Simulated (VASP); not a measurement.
Method: PBE GGA, VASP's PBE PAW potentials (set 64) (plane waves; VASP 6.6.1).

Input for VASP

INCAR:
```
LCHARG  =  .FALSE.
GGA  =  PE   ! PBE
ISMEAR  =  1   ! Methfessel-Paxton
EDIFF  =  1E-6   ! SCF stop (eV)
LREAL  =  .FALSE.   ! projection in real space or not
SYSTEM  =  Rb(100) slab
LWAVE  =  .FALSE.
DIPOL  =  0.5 0.5 0.5
SIGMA  =  0.1   ! width (eV)
LDIPOL  =  .TRUE.
NELM  =  100   ! most electronic steps
ALGO  =  Normal
LVHAR  =  .TRUE.
LORBIT  =  11   ! lm-projected
IDIPOL  =  3
NELMIN  =  4
LASPH  =  .TRUE.   ! aspherical one-centre terms
ENCUT  =  400   ! plane-wave cut-off (eV)
PREC  =  Normal
LMAXMIX  =  4
```

KPOINTS:
```
K-points
0
Gamma
5 5 1
```

POSCAR:
```
Rb(100) slab
1
    5.6723863502     0.0000000000     0.0000000000
    0.0000000000     5.6723863502     0.0000000000
    0.0000000000     0.0000000000    26.4042054887
Rb
4
Direct
  0.5000000000   0.0000000000   0.3388780000
  0.0000000000   0.5000000000   0.4462930000
  0.5000000000   0.0000000000   0.5537070000
  0.0000000000   0.5000000000   0.6611220000
```

POTCAR, in this order: Rb_sv (PBE.64 set). Program: vasp_std. Read from the step before: WAVECAR.

Output

OUTCAR:
```
 ion  position               nearest neighbor table
   1  0.500  0.000  0.339-   2 4.91   2 4.91   2 4.91   2 4.91   3 5.67
   2  0.000  0.500  0.446-   3 4.91   3 4.91   3 4.91   3 4.91   1 4.91   1 4.91   1 4.91   1 4.91
                             4 5.67
   3  0.500  0.000  0.554-   2 4.91   2 4.91   2 4.91   2 4.91   4 4.91   4 4.91   4 4.91   4 4.91
                             1 5.67
   4  0.000  0.500  0.661-   3 4.91   3 4.91   3 4.91   3 4.91   2 5.67
  LATTYP: Found a simple tetragonal cell.
 ALAT       =     5.6723863502
 C/A-ratio  =     4.6548672567
 Subroutine PRICEL returns:
 Original cell was already a primitive cell.
 Subroutine GETGRP returns: Found 16 space group operations
The static configuration has the point symmetry D_2d.
 The point group associated with its full space group is D_4h.
The dynamic configuration has the point symmetry D_2d.
 Subroutine INISYM returns: Found 16 space group operations
 Subroutine IBZKPT returns following result:
 Found      6 irreducible k-points:

 Following reciprocal coordinates:
            Coordinates               Weight
  0.000000  0.000000  0.000000      1.000000
  0.200000  0.000000  0.000000      4.000000
  0.400000  0.000000  0.000000      4.000000
...
```

**OSZICAR**
```
       N       E                     dE             d eps       ncg     rms          rms(c)
DAV:   1    -0.335760313944E+01   -0.33576E+01   -0.37260E-05   240   0.106E-02    0.183E-03
DAV:   2    -0.335760314136E+01   -0.19240E-08   -0.22115E-06   222   0.393E-03    0.851E-04
DAV:   3    -0.335760319322E+01   -0.51858E-07   -0.29475E-07   228   0.218E-03    0.477E-04
DAV:   4    -0.335760320130E+01   -0.80827E-08   -0.73365E-08   192   0.105E-03
   1 F= -.33576032E+01 E0= -.33586432E+01  d E =0.312004E-02
```

**OUTCAR**
```
------------------------ aborting loop because EDIFF is reached ----------------------------------------
  FORCE on cell =-STRESS in cart. coord.  units (eV):
  Direction    XX          YY          ZZ          XY          YZ          ZX
  --------------------------------------------------------------------------------------
  Total       -0.5517988     -0.5517988      0.1549439      0.0000000      0.0000000      0.0000000
  in kB       -1.0406067     -1.0406067      0.2922002      0.0000000      0.0000000      0.0000000
  external PRESSURE =      -0.5963378 kB  Pullay stress =       0.0000000 kB
  volume of cell :      849.58
      direct lattice vectors                 reciprocal lattice vectors
     5.672386350  0.000000000  0.000000000     0.176292646  0.000000000  0.000000000
     0.000000000  5.672386350  0.000000000     0.000000000  0.176292646  0.000000000
     0.000000000  0.000000000 26.404205489     0.000000000  0.000000000  0.037872755
 POSITION                                       TOTAL-FORCE (eV/Angst)
 -----------------------------------------------------------------------------------
      2.83619      0.00000      8.94780        -0.000000      0.000000     -0.015723
      0.00000      2.83619     11.78401         0.000000     -0.000000     -0.013302
      2.83619      0.00000     14.62019        -0.000000      0.000000      0.013302
      0.00000      2.83619     17.45640         0.000000      0.000000      0.015723
 -----------------------------------------------------------------------------------
    total drift:                                0.000000      0.000000      0.000000
  FREE ENERGIE OF THE ION-ELECTRON SYSTEM (eV)
  ---------------------------------------------------
  free  energy   TOTEN  =        -3.3576032013 eV

  energy  without entropy=       -3.3607232404  energy(sigma->0) =       -3.35864321

 total charge

# of ion       s       p       d       tot
------------------------------------------
    1        1.965   5.322   0.003   7.291
    2        1.963   5.326   0.005   7.294
    3        1.963   5.326   0.005   7.294
    4        1.965   5.322   0.003   7.291
--------------------------------------------------
tot          7.856  21.297   0.017  29.169
```
(Selected blocks of OUTCAR.)

**OUTCAR**
```
 val. band max:       -1.2610271428   @ k =   0.2000   0.0000   0.0000

 cond. band min:      -1.1276454633   @ k =   0.4000   0.0000   0.0000


 Fermi energy:        -1.2232055207

 k-point     1 :       0.0000    0.0000    0.0000
  band No.  band energies     occupation
      1     -30.3268      2.00000
      2     -30.3268      2.00000
      3     -30.1354      2.00000
      4     -30.1317      2.00000
      5     -14.4239      2.00000
      6     -14.4230      2.00000
      7     -14.3924      2.00000
      8     -14.3924      2.00000
      9     -14.3920      2.00000
     10     -14.3920      2.00000
     11     -14.2377      2.00000
     12     -14.2279      2.00000
     13     -14.2279      2.00000
     14     -14.2028      2.00000
     15     -14.1942      2.00000
     16     -14.1942      2.00000
     17      -2.9612      2.00000
     18      -2.3179      2.00000
     19      -1.4494      2.00628
     20      -0.6053     -0.00000
     21       0.1946     -0.00000
     22       0.2124     -0.00000

 k-point     2 :       0.2000    0.0000    0.0000
  band No.  band energies     occupation
      1     -30.3268      2.00000
      2     -30.3268      2.00000
      3     -30.1349      2.00000
      4     -30.1319      2.00000
      5     -14.4240      2.00000
      6     -14.4229      2.00000
      7     -14.3976      2.00000
      8     -14.3974      2.00000
      9     -14.3914      2.00000
     10     -14.3911      2.00000
     11     -14.2383      2.00000
     12     -14.2356      2.00000
     13     -14.2249      2.00000
     14     -14.1989      2.00000
     15     -14.1976      2.00000
     16     -14.1971      2.00000
     17      -2.7328      2.00000
     18      -2.1057      2.00000
     19      -1.2610      1.59221
     20      -0.4386     -0.00000
     21      -0.1380     -0.00000
     22       0.3458     -0.00000

 k-point     3 :       0.4000    0.0000    0.0000
  band No.  band energies     occupation
      1     -30.3266      2.00000
...
```

The cell is a thin slab with vacuum, built from Rb (bcc): (100) face.
